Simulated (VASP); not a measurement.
A cell of EuSe (space group Fm-3m) near equilibrium:

```
EuSe
1.0
    0.00000     3.00264     3.00264
    3.00264     0.00000     3.00264
    3.00264     3.00264     0.00000
Eu Se
1 1
Direct
  0.00000   0.00000   0.00000
  0.50000   0.50000   0.50000
```

The numbers are results of PBEsol GGA, VASP's PBE PAW potentials (set 64) (plane waves; VASP), not measurements.

The 4f electrons are frozen in the core of the lanthanide potential, so 4f levels, which can set the real gap, and their magnetism are missing.

| run | ΔE (meV/atom) | σxx | σyy | σzz | largest shear component, with its sign (GPa) | gap (eV) |
|---|---|---|---|---|---|---|
| as it is | 0.0 | 0.02 | 0.02 | 0.02 | 0.00 | 1.50 |
| after one change | 33.5 | -3.98 | -3.98 | -3.98 | 0.00 | 1.75 |
Stress is in GPa, positive when the cell is compressed; gaps are those on the k-mesh, and 0.00 means metallic.

Task: Which change was made?
(A) isotropic strain of +3.0 %
(B) shear strain γ_yz = -1.5 %
(C) shear strain γ_xz = -1.5 %
(D) isotropic strain of +1.0 %

Result: A, isotropic strain of +3.0 %

The structure comes from a computed database's EuSe entry (Fm-3m); how it stands against other phases isn't given here.
